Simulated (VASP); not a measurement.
Data:

```xyz
16
Lattice="3.0030 0.0000 0.0000 0.0000 4.2469 0.0000 0.0000 0.0000 27.1438" Properties=species:S:1:pos:R:3 pbc="T T T"
Mg     0.0000     0.0000     8.3166
Mg     1.5015     2.1235     9.8181
Mg     0.0000     0.0000    11.3196
Mg     1.5015     2.1235    12.8211
Mg     0.0000     0.0000    14.3227
Mg     1.5015     2.1235    15.8242
Mg     0.0000     0.0000    17.3257
Mg     1.5015     2.1235    18.8273
O      1.5015     0.0000     9.8181
O      0.0000     2.1235     8.3166
O      1.5015     0.0000    12.8211
O      0.0000     2.1235    11.3196
O      1.5015     0.0000    15.8242
O      0.0000     2.1235    14.3227
O      1.5015     0.0000    18.8273
O      0.0000     2.1235    17.3257
```

The numbers are results of PBE GGA, VASP's PBE PAW potentials (set 64) (plane waves; VASP 6.6.1), not measurements. Settings: PREC = Normal, EDIFF = 1E-5, 450 eV cut-off, 7×5×1 Γ-centred mesh, Gaussian smearing of 0.050 eV, potentials Mg O.

**Question.** The ions are relaxed. Give the cell that the relaxation ends in.

**Answer.** 
```xyz
16
Lattice="3.0030 0.0000 0.0000 0.0000 4.2469 0.0000 0.0000 0.0000 27.1438" Properties=species:S:1:pos:R:3 pbc="T T T"
Mg     0.0000     0.0000     8.4385
Mg     1.5015     2.1235     9.7242
Mg     0.0000     0.0000    11.3413
Mg     1.5015     2.1235    12.8004
Mg     0.0000     0.0000    14.3435
Mg     1.5015     2.1235    15.8025
Mg     0.0000     0.0000    17.4196
Mg     1.5015     2.1235    18.7054
O      1.5015     0.0000     9.7861
O      0.0000     2.1235     8.3452
O      1.5015     0.0000    12.8158
O      0.0000     2.1235    11.3168
O      1.5015     0.0000    15.8270
O      0.0000     2.1235    14.3280
O      1.5015     0.0000    18.7987
O      0.0000     2.1235    17.3578
```

**Question.** How much energy does the relaxation gain?

**Answer.** The energy (σ→0) changes by -16.7 meV/atom, in 10 ionic steps.

The cell is a thin slab with vacuum, built from MgO (rock salt): (110) face.
